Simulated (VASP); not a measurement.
VASP runs on TePb (space group Fm-3m) share one base input (PBE GGA, plane waves, VASP's PBE PAW potentials (set 64)) and change the settings named in each case.

### INCAR
```
ALGO=Normal
EDIFF=1E-6
ENCUT=300
GGA=PE
ISIF=2
ISMEAR=0
LASPH=.TRUE.
LCHARG=.FALSE.
LMAXMIX=4
LREAL=.FALSE.
LWAVE=.FALSE.
NELM=100
PREC=Accurate
SIGMA=0.01
SYSTEM=TePb
```

**POSCAR**
```
TePb
1.0
  0.0000000000   3.2708950000   3.2708950000
  3.2708950000   0.0000000000   3.2708950000
  3.2708950000   3.2708950000   0.0000000000
Te Pb
1 1
Direct
  0.0000000000   0.0000000000   0.0000000000
  0.5000000000   0.5000000000   0.5000000000
```

File KPOINTS:
```
Automatic mesh
0
Gamma
9 9 9
0 0 0
```

POTCAR, in this order: Te Pb_d (PBE.64 set). Program: vasp_std.

| change | E(σ→0) (eV/atom) | pressure (GPa) |
|---|---|---|
| base run | -3.7601 | 0.16 |
| GGA = PS | -4.1211 | -2.14 |
| GGA_COMPAT = .FALSE., LNONCOLLINEAR = .TRUE., LSORBIT = .TRUE., MAGMOM = 0.0 0.0 0.0 0.0 0.0 0.0, program vasp_ncl | -4.0247 | 0.12 |
| KPOINTS 2×2×2 Γ-centred mesh | -2.9789 | 6.70 |
 Energies of different potentials or functionals have different zeros.  Unless said otherwise, spin-orbit coupling is left out, though it shifts the bands of the heavy elements here. At 300 eV the pressure can carry a Pulay error.

Left out are runs that ran out of time, are held back, or changed the cell or the kind of run, fixed moments of cells without a moment, rows past the twelfth, gaps on odd meshes, pressures of charged cells and columns that move by less than the noise.

The structure comes from a computed database's TePb entry (Fm-3m); how it stands against other phases isn't given here. The cell was not relaxed at this level.
